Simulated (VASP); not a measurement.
VASP runs on VPt (space group P1) share one base input (LDA (Ceperley-Alder, Perdew-Zunger), plane waves, VASP's LDA PAW potentials (set 64)) and change the settings named in each case.

POSCAR:
```
VPt
1
    2.6862700000     0.0000000000     0.0000000000
    0.0000000000     2.6862700000     0.0000000000
    0.0000000000     0.0000000000     3.8925800000
V Pt
1 1
Direct
  0.4717820000   0.4625640000   0.5083590000
  0.0282180000   0.0374360000  -0.0083590000
```

INCAR:
```
SYSTEM = VPt
PREC = Accurate; ENCUT = 300; LREAL = .False.
LASPH = .True.
EDIFF = 1E-6; NELM = 100; ALGO = Normal
LMAXMIX = 6
ISMEAR = 0; SIGMA = 0.136
ISIF = 2
LWAVE = .False.; LCHARG = .False.
```

### KPOINTS
```
Regular mesh
0
Gamma
8 8 6
```

POTCAR, in this order: V_sv Pt (LDA.64 set). Program: vasp_std.

| change | E(σ→0) (eV/atom) | pressure (GPa) | largest force (eV/Å) | −TS (eV) |
|---|---|---|---|---|
| base run | -9.2348 | -7.21 | 1.245 | -0.0058 |
| GGA = PS, POTCAR V_sv Pt (PBE.64 set) | -8.8221 | -2.22 | 1.326 | -0.0060 |
| GGA_COMPAT = .FALSE., LNONCOLLINEAR = .TRUE., LSORBIT = .TRUE., MAGMOM = 0.0 0.0 0.0 0.0 0.0 0.0, program vasp_ncl | -9.4221 | -7.40 | 1.247 | -0.0063 |
| KPOINTS 3×3×2 Γ-centred mesh | -9.3204 | -5.28 | 1.648 | -0.0185 |
 Energies of different potentials or functionals have different zeros.  Unless said otherwise, spin-orbit coupling is left out, though it shifts the bands of the heavy elements here. At 300 eV the pressure can carry a Pulay error.

Left out are runs that ran out of time, are held back, or changed the cell or the kind of run, fixed moments of cells without a moment, rows past the twelfth, gaps on odd meshes, pressures of charged cells and columns that move by less than the noise.

The structure comes from a computed database's VPt entry; how it stands against other phases isn't given here. The cell was not relaxed at this level, its atoms were moved at random.
